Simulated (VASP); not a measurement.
# CHSeSF: screened Coulomb integrals of an active space by constrained RPA

CHSeSF, molecule in box, 5 atoms in the cell.

| Functional | Screened Coulomb integral, mean over all pairs of target states (eV) | Bare Coulomb integral, mean over all pairs (eV) | Screened exchange between different states, mean (eV) | Bare exchange between different states, mean (eV) | Time (s) |
|---|---|---|---|---|---|
| LDA | 6.19 | 9.14 | 0.16 | 0.21 | 1160 |
| PBE | 6.18 | 9.15 | 0.16 | 0.21 | 1138 |
| r2SCAN | 6.42 | 9.19 | 0.16 | 0.20 | 748 |
| PBE0 | 6.74 | 9.14 | 0.16 | 0.20 | 988 |
| HSE06 | 6.50 | 9.14 | 0.16 | 0.20 | 1046 |

Limits: the cutoff lies under the usual one of these potentials, so the numbers hold a basis-set error; the molecule sits in a small periodic box, whose images bear on all the integrals, and no larger one was tried.

## Input of the first row

INCAR.step1:
```
ENCUT = 420
PREC = Accurate
ISMEAR = -1
SIGMA = 0.02
LASPH = T
EDIFF = 1E-7
GGA = CA
ALGO = Normal
NELM = 150
LWAVE = T
LCHARG = F
```

INCAR.step2, as INCAR.step1 but for:
```
- ALGO = Normal
- NELM = 150
+ ALGO = Exact
+ NELM = 1
+ NBANDS = 132
+ LOPTICS = T
```

INCAR.step3:
```
ENCUT = 420
PREC = Accurate
ISMEAR = -1
SIGMA = 0.02
LASPH = T
GGA = CA
ALGO = CRPA
NBANDS = 132
ENCUTGW = 90
PRECFOCK = Fast
LOCALIZED_BASIS = BLOCH
LWAVE = F
LCHARG = F
NCRPA_BANDS = 12 13
NTARGET_STATES = 12 13
```

KPOINTS:
```
k-points
0
Gamma
  1 1 1
```

POSCAR:
```
HCSeSF
1.0
    7.7200000000      0.0000000000      0.0000000000
    0.0000000000      6.2400000000      0.0000000000
    0.0000000000      0.0000000000      7.6600000000
F C S Se H
1 1 1 1 1
Direct
    0.3945077700      0.4340945600      0.6721736300
    0.4480440300      0.4692227600      0.5099804200
    0.6493523300      0.5878125100      0.4998107000
    0.3238212500      0.4003125000      0.3265731100
    0.6761787500      0.5996875000      0.6734268900
```

Commands (each step's output is kept before the next begins):
```
cat potpaw_LDA.64/F_GW/POTCAR potpaw_LDA.64/C_GW/POTCAR potpaw_LDA.64/S_GW/POTCAR potpaw_LDA.64/Se_GW/POTCAR potpaw_LDA.64/H_GW/POTCAR > POTCAR
cp INCAR.step1 INCAR
mpirun -np 4 vasp_std > vasp.out
cp INCAR.step2 INCAR
mpirun -np 4 vasp_std > vasp.out
cp INCAR.step3 INCAR
mpirun -np 4 vasp_std > vasp.out
```

Changes of the last row against the first:
```
(all steps)
- GGA = CA
+ GGA = PE
+ LHFCALC = True
+ HFSCREEN = 0.2
- cat potpaw_LDA.64/F_GW/POTCAR potpaw_LDA.64/C_GW/POTCAR potpaw_LDA.64/S_GW/POTCAR potpaw_LDA.64/Se_GW/POTCAR potpaw_LDA.64/H_GW/POTCAR > POTCAR
+ cat potpaw_PBE.64/F_GW/POTCAR potpaw_PBE.64/C_GW/POTCAR potpaw_PBE.64/S_GW/POTCAR potpaw_PBE.64/Se_GW/POTCAR potpaw_PBE.64/H_GW/POTCAR > POTCAR
```

VASP 6.6.1 took 1160 s on 4 cores (Intel Xeon Platinum 8488C (Sapphire Rapids)), a shared host.
